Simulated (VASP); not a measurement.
# MnF2 with PBE + U: from relaxation to properties, part 5 of 13

Aim: relax MnF2 with PBE + U, compute its properties on that cell and hold them against experiment. The start is a cell from a database of measured crystal structures.

VASP 6.6.1, plane waves and PAW; the level of theory is named at each step.

So far, gap on the k-mesh (eV): step 2 (magnetic order: ferromagnetic) 2.75; step 3 (magnetic order: antiferromagnetic within the cell) 3.86.

### Step 6. Magnetic order: antiferromagnetic, q = (1/2, 1/2, 0)

Level of this step: PBE, DFT+U (Mn d 5 eV), spin-polarised from an antiferromagnetic start; plane waves and PAW (Mn_pv, F) (VASP).

Next, a pattern with opposite moments, which needs a doubled cell; q is given in the reciprocal vectors of the primitive cell.

Contents of INCAR:

```
SYSTEM = MnF2
PREC = Accurate
ENCUT = 520
EDIFF = 1E-06
NELM = 100
ISMEAR = 0
SIGMA = 0.05
LREAL = .FALSE.
ALGO = Normal
GGA = PE
NBANDS = 72
ISPIN = 2
MAGMOM = 4 -4 4 -4 0 0 0 0 0 0 0 0
LDAU = .TRUE.
LDAUTYPE = 2
LDAUL = 2 -1
LDAUU = 5 0
LDAUJ = 0 0
LDAUPRINT = 1
LASPH = .TRUE.
LMAXMIX = 4
LORBIT = 11
LWAVE = .FALSE.
LCHARG = .FALSE.
KPAR = 8
ISIF = 2
```

Contents of POSCAR:

```
MnF2
1.0
    9.7476000000      0.0000000000      0.0000000000
    4.8738000000      4.8738000000      0.0000000000
    0.0000000000      0.0000000000      3.3107000000
Mn F
4 8
Direct
    0.0000000000      0.0000000000      0.0000000000
    0.5000000000      0.0000000000      0.0000000000
    0.0000000000      0.5000000000      0.5000000000
    0.5000000000      0.5000000000      0.5000000000
    0.0000000000      0.3053000000      0.0000000000
    0.5000000000      0.3053000000      0.0000000000
    0.6947000000      0.8053000000      0.5000000000
    0.1947000000      0.8053000000      0.5000000000
    0.0000000000      0.6947000000      0.0000000000
    0.5000000000      0.6947000000      0.0000000000
    0.3053000000      0.1947000000      0.5000000000
    0.8053000000      0.1947000000      0.5000000000
```

Contents of KPOINTS:

```
Automatic mesh
0
Gamma
5 5 7
0 0 0
```

Potentials, in the order of the species: Mn_pv and F (PBE family, release 64).

The run is started by

```
$ mpirun -np 8 vasp_std
```

What it wrote:

```text
[... set-up lines as in an earlier step ...]
 entering main loop
       N       E                     dE             d eps       ncg     rms          rms(c)
DAV:   1     0.153235666356E+04    0.15324E+04   -0.59290E+04 10712   0.171E+03
DAV:   2     0.105377607734E+03   -0.14270E+04   -0.13099E+04 10768   0.518E+02
DAV:   3    -0.674032801653E+02   -0.17278E+03   -0.16971E+03 11336   0.193E+02
DAV:   4    -0.722729178513E+02   -0.48696E+01   -0.48491E+01 11568   0.345E+01
DAV:   5    -0.723331803458E+02   -0.60262E-01   -0.60248E-01 11312   0.423E+00    0.321E+01
DAV:   6    -0.716023122080E+02    0.73087E+00   -0.47194E+01 11848   0.369E+01    0.240E+01
DAV:   7    -0.743212211439E+02   -0.27189E+01   -0.51920E+00 11096   0.183E+01    0.143E+01
DAV:   8    -0.731684407298E+02    0.11528E+01   -0.10991E+00 13152   0.931E+00    0.112E+01
DAV:   9    -0.749756123193E+02   -0.18072E+01   -0.31322E-01 11240   0.524E+00    0.130E+00
DAV:  10    -0.750045714653E+02   -0.28959E-01   -0.98809E-02 11872   0.156E+00    0.618E-01
DAV:  11    -0.750061380184E+02   -0.15666E-02   -0.82331E-03 11240   0.518E-01    0.300E-01
DAV:  12    -0.750075815566E+02   -0.14435E-02   -0.30885E-03 11256   0.471E-01    0.192E-01
DAV:  13    -0.750077455282E+02   -0.16397E-03   -0.63664E-04 11472   0.119E-01    0.551E-02
DAV:  14    -0.750077490839E+02   -0.35557E-05   -0.74955E-05 11008   0.584E-02    0.467E-02
DAV:  15    -0.750077592194E+02   -0.10135E-04   -0.16211E-05 10912   0.194E-02    0.152E-02
DAV:  16    -0.750077603047E+02   -0.10853E-05   -0.22196E-06  9400   0.132E-02    0.262E-03
DAV:  17    -0.750077611393E+02   -0.83454E-06   -0.75994E-07  6960   0.451E-03
   1 F= -.75007761E+02 E0= -.75007761E+02  d E =-.236857E-11  mag=     0.0000
```

The job ended after 88 s (8 MPI ranks of AMD EPYC 9R45, shared host; peak memory 6 GiB; 12 min of CPU time).

OUTCAR, selected parts (step 6):

```text
   k-points           NKPTS =     36   k-points in BZ     NKDIM =     36   number of bands    NBANDS=     72

   ENCUT  =  520.0 eV  38.22 Ry    6.18 a.u.  18.12 12.82  6.16*2*pi/ulx,y,z

   NELECT =     108.0000    total number of electrons

atom =   1  type =  1  l = 2

 onsite density matrix

spin component  1

  0.9733 -0.0000 -0.0192  0.0000 -0.0000
 -0.0000  0.9678  0.0000 -0.0164  0.0000
 -0.0192  0.0000  0.9626 -0.0000  0.0000
  0.0000 -0.0164 -0.0000  0.9678  0.0000
 -0.0000  0.0000  0.0000  0.0000  0.9512

spin component  2

  0.0408  0.0000 -0.0227 -0.0000  0.0000
  0.0000  0.0341 -0.0000 -0.0208 -0.0000
 -0.0227 -0.0000  0.0289  0.0000 -0.0000
 -0.0000 -0.0208  0.0000  0.0341 -0.0000
  0.0000 -0.0000 -0.0000 -0.0000  0.0121

 occupancies and eigenvectors

  o =  0.0113  v =  0.0000  0.0000  0.0000  0.0000  0.0000 -0.6111 -0.0000 -0.7916 -0.0000 -0.0000      0.0000  0.0000  0.0000  0.0000  0.0000  0.0000  0.0000  0.0000  0.0000  0.0000
  o =  0.0121  v =  0.0000  0.0000  0.0000  0.0000  0.0000  0.0000  0.0000  0.0000  0.0000 -1.0000      0.0000  0.0000  0.0000  0.0000  0.0000  0.0000  0.0000  0.0000  0.0000  0.0000
  o =  0.0134  v =  0.0000  0.0000  0.0000  0.0000  0.0000  0.0000 -0.7071  0.0000 -0.7071 -0.0000      0.0000  0.0000  0.0000  0.0000  0.0000  0.0000  0.0000  0.0000  0.0000  0.0000
  o =  0.0549  v =  0.0000  0.0000  0.0000  0.0000  0.0000  0.0000 -0.7071 -0.0000  0.7071 -0.0000      0.0000  0.0000  0.0000  0.0000  0.0000  0.0000  0.0000  0.0000  0.0000  0.0000
  o =  0.0583  v =  0.0000  0.0000  0.0000  0.0000  0.0000 -0.7916 -0.0000  0.6111  0.0000 -0.0000      0.0000  0.0000  0.0000  0.0000  0.0000  0.0000  0.0000  0.0000  0.0000  0.0000
  o =  0.9480  v =  0.6044  0.0000  0.7967 -0.0000  0.0000  0.0000  0.0000  0.0000  0.0000  0.0000      0.0000  0.0000  0.0000  0.0000  0.0000  0.0000  0.0000  0.0000  0.0000  0.0000
  o =  0.9512  v =  0.0000 -0.0000  0.0000 -0.0000  1.0000  0.0000  0.0000  0.0000  0.0000  0.0000      0.0000  0.0000  0.0000  0.0000  0.0000  0.0000  0.0000  0.0000  0.0000  0.0000
  o =  0.9514  v =  0.0000 -0.7071  0.0000 -0.7071 -0.0000  0.0000  0.0000  0.0000  0.0000  0.0000      0.0000  0.0000  0.0000  0.0000  0.0000  0.0000  0.0000  0.0000  0.0000  0.0000
  o =  0.9843  v =  0.0000  0.7071  0.0000 -0.7071  0.0000  0.0000  0.0000  0.0000  0.0000  0.0000      0.0000  0.0000  0.0000  0.0000  0.0000  0.0000  0.0000  0.0000  0.0000  0.0000
  o =  0.9879  v = -0.7967  0.0000  0.6044 -0.0000  0.0000  0.0000  0.0000  0.0000  0.0000  0.0000      0.0000  0.0000  0.0000  0.0000  0.0000  0.0000  0.0000  0.0000  0.0000  0.0000

atom =   2  type =  1  l = 2

 onsite density matrix

spin component  1

  0.0408  0.0000 -0.0227 -0.0000  0.0000
  0.0000  0.0341 -0.0000 -0.0208 -0.0000
 -0.0227 -0.0000  0.0289  0.0000  0.0000
 -0.0000 -0.0208  0.0000  0.0341 -0.0000
  0.0000 -0.0000  0.0000 -0.0000  0.0121

spin component  2

  0.9733 -0.0000 -0.0192  0.0000  0.0000
 -0.0000  0.9678  0.0000 -0.0164  0.0000
 -0.0192  0.0000  0.9626  0.0000 -0.0000
  0.0000 -0.0164  0.0000  0.9678  0.0000
  0.0000  0.0000 -0.0000  0.0000  0.9512

 occupancies and eigenvectors

  o =  0.0113  v = -0.6111 -0.0000 -0.7916 -0.0000  0.0000  0.0000  0.0000  0.0000  0.0000  0.0000      0.0000  0.0000  0.0000  0.0000  0.0000  0.0000  0.0000  0.0000  0.0000  0.0000
  o =  0.0121  v =  0.0000  0.0000  0.0000  0.0000  1.0000  0.0000  0.0000  0.0000  0.0000  0.0000      0.0000  0.0000  0.0000  0.0000  0.0000  0.0000  0.0000  0.0000  0.0000  0.0000
  o =  0.0134  v = -0.0000  0.7071 -0.0000  0.7071 -0.0000  0.0000  0.0000  0.0000  0.0000  0.0000      0.0000  0.0000  0.0000  0.0000  0.0000  0.0000  0.0000  0.0000  0.0000  0.0000
  o =  0.0549  v =  0.0000 -0.7071 -0.0000  0.7071  0.0000  0.0000  0.0000  0.0000  0.0000  0.0000      0.0000  0.0000  0.0000  0.0000  0.0000  0.0000  0.0000  0.0000  0.0000  0.0000
[...]
o =  0.0534  v =  0.0000 -0.7071  0.0000 -0.7071 -0.0000  0.0000  0.0000  0.0000  0.0000  0.0000      0.0000  0.0000  0.0000  0.0000  0.0000  0.0000  0.0000  0.0000  0.0000  0.0000
  o =  0.0597  v = -0.8031 -0.0000 -0.5959 -0.0000 -0.0000  0.0000  0.0000  0.0000  0.0000  0.0000      0.0000  0.0000  0.0000  0.0000  0.0000  0.0000  0.0000  0.0000  0.0000  0.0000
  o =  0.9483  v =  0.0000  0.0000  0.0000  0.0000  0.0000 -0.6074  0.0000  0.7944  0.0000  0.0000      0.0000  0.0000  0.0000  0.0000  0.0000  0.0000  0.0000  0.0000  0.0000  0.0000
  o =  0.9511  v =  0.0000  0.0000  0.0000  0.0000  0.0000  0.0000 -0.0000 -0.0000  0.0000  1.0000      0.0000  0.0000  0.0000  0.0000  0.0000  0.0000  0.0000  0.0000  0.0000  0.0000
  o =  0.9512  v =  0.0000  0.0000  0.0000  0.0000  0.0000 -0.0000 -0.7071  0.0000  0.7071 -0.0000      0.0000  0.0000  0.0000  0.0000  0.0000  0.0000  0.0000  0.0000  0.0000  0.0000
  o =  0.9848  v =  0.0000  0.0000  0.0000  0.0000  0.0000  0.0000  0.7071 -0.0000  0.7071  0.0000      0.0000  0.0000  0.0000  0.0000  0.0000  0.0000  0.0000  0.0000  0.0000  0.0000
  o =  0.9874  v =  0.0000  0.0000  0.0000  0.0000  0.0000 -0.7944  0.0000 -0.6074 -0.0000  0.0000      0.0000  0.0000  0.0000  0.0000  0.0000  0.0000  0.0000  0.0000  0.0000  0.0000

 E-fermi :   1.6807

 spin component 1
 k-point     1 :       0.0000    0.0000    0.0000
  band No.  band energies     occupation
    ...
     50      -0.0898      1.00000
     51       0.0203      1.00000
     52       1.1133      1.00000
     53       1.1349      1.00000
     54       1.2675      1.00000
     55       4.9776      0.00000
     56       7.2938      0.00000
     57       7.4291      0.00000
     58       7.8619      0.00000
     59       7.9486      0.00000
    ...

 k-point     2 :       0.2000    0.0000    0.0000
  band No.  band energies     occupation
    ...
     50       0.0094      1.00000
     51       0.0199      1.00000
     52       1.1267      1.00000
     53       1.2172      1.00000
     54       1.2675      1.00000
     55       5.2118      0.00000
     56       7.2700      0.00000
     57       7.3995      0.00000
     58       7.6435      0.00000
     59       7.9444      0.00000
    ...

  Total        4.6857639      4.6857639      5.2696479      0.0825292      0.0000000      0.0000000
  in kB       47.7315735     47.7315735     53.6793132      0.8406843      0.0000000      0.0000000
  external PRESSURE =      49.7141534 kB  Pullay stress =       0.0000000 kB

 POSITION                                       TOTAL-FORCE (eV/Angst)
 -----------------------------------------------------------------------------------
      0.00000      0.00000      0.00000         0.000000     -0.000000     -0.000000
      4.87380      0.00000      0.00000         0.000000     -0.000000     -0.000000
      2.43690      2.43690      1.65535         0.000000     -0.000000     -0.000000
      7.31070      2.43690      1.65535         0.000000     -0.000000     -0.000000
      1.48797      1.48797      0.00000        -0.040738     -0.040738      0.000000
      6.36177      1.48797      0.00000        -0.040738     -0.040738      0.000000
     10.69653      3.92487      1.65535         0.049522     -0.049522      0.000000
      5.82273      3.92487      1.65535         0.049522     -0.049522      0.000000
      3.38583      3.38583      0.00000         0.040738      0.040738     -0.000000
      8.25963      3.38583      0.00000         0.040738      0.040738     -0.000000
      3.92487      0.94893      1.65535        -0.049522      0.049522     -0.000000
      8.79867      0.94893      1.65535        -0.049522      0.049522      0.000000
 -----------------------------------------------------------------------------------
    total drift:                                0.000000      0.000000      0.000000

  FREE ENERGIE OF THE ION-ELECTRON SYSTEM (eV)
  ---------------------------------------------------
  free  energy   TOTEN  =       -75.0077611393 eV

  energy  without entropy=      -75.0077611393  energy(sigma->0) =      -75.00776114

 magnetization (x)
# of ion       s       p       d       tot
------------------------------------------
    1        0.021   0.020   4.662   4.703
    2       -0.021  -0.020  -4.662  -4.703
    3        0.021   0.020   4.662   4.703
    4       -0.021  -0.020  -4.662  -4.703
    5        0.006   0.043   0.000   0.049
    6       -0.006  -0.043   0.000  -0.049
    7       -0.002  -0.015   0.000  -0.017
    8        0.002   0.015   0.000   0.017
    9        0.006   0.043   0.000   0.049
   10       -0.006  -0.043   0.000  -0.049
   11       -0.002  -0.015   0.000  -0.017
   12        0.002   0.015   0.000   0.017
--------------------------------------------------
tot          0.000   0.000   0.000   0.000

[... 2 parts as in an earlier step ...]

[... 13 further parts left out ...]
```

Numbers from this step:

* irreducible k points: 36
* free energy (TOTEN): -75.0078 eV
* Fermi energy: 1.681 eV
* pressure: 4.971 GPa
* valence top at k: 0.4, 0.4, 0.4286
* gap on the k-mesh: 3.526 eV
* least direct gap on the k-mesh: 3.710 eV

Spin moment in the PAW sphere by atom:

```csv
atom,spin moment in the PAW sphere (μB)
Mn1,4.70
Mn2,-4.70
Mn3,4.70
Mn4,-4.70
F5,0.05
F6,-0.05
F7,-0.02
F8,0.02
F9,0.05
F10,-0.05
F11,-0.02
F12,0.02
```

The energy lies -2.6 meV an atom from the first pattern. The run ends antiferromagnetic with a largest moment of 4.70 μB, and the mesh shows a gap of 3.53 eV.

### Step 7. The orders side by side

This step: collinear orders at PBE, DFT+U (Mn d 5 eV); plane waves and PAW (VASP 6.6.1).

No new run; the numbers come from the runs before.

Patterns, by row:

```csv
start,atoms,energy less that of the first (meV/atom),largest site moment (μB),end state
ferromagnetic,6,0,4.71,ferromagnetic
antiferromagnetic within the cell,6,-5,4.7,antiferromagnetic
"antiferromagnetic, q = (0, 0, 1/2)",12,-2.7,4.7,antiferromagnetic
"antiferromagnetic, q = (1/2, 1/2, 1/2)",12,-2.6,4.7,antiferromagnetic
"antiferromagnetic, q = (1/2, 1/2, 0)",12,-2.6,4.7,antiferromagnetic
```

The session goes on in the lowest magnetic state found: antiferromagnetic. The next one lies 2.3 meV an atom higher. Differences this small don't decide the order on unrelaxed cells.

(Part 5 of 13 ends here.)

[Lines on the potential files, build, host, timing and source positions are cut from VASP's logs without a mark.]

[Logs are printed without paths, hosts, clocks, repeated set-up lines and the standing remarks that a program may print on its own settings, such as how far it seeks lower states.]

[Hosts, paths, dates, database ids (printed as entryN), source tags and the programs' standing remarks are cut or masked in the printed files.]

[A measured line is paired with the nearest computed mode of its activity, which favours agreement.]

[In band tables of VASP the shares of atoms and orbitals are scaled to a sum of 1 inside the atoms' spheres.]
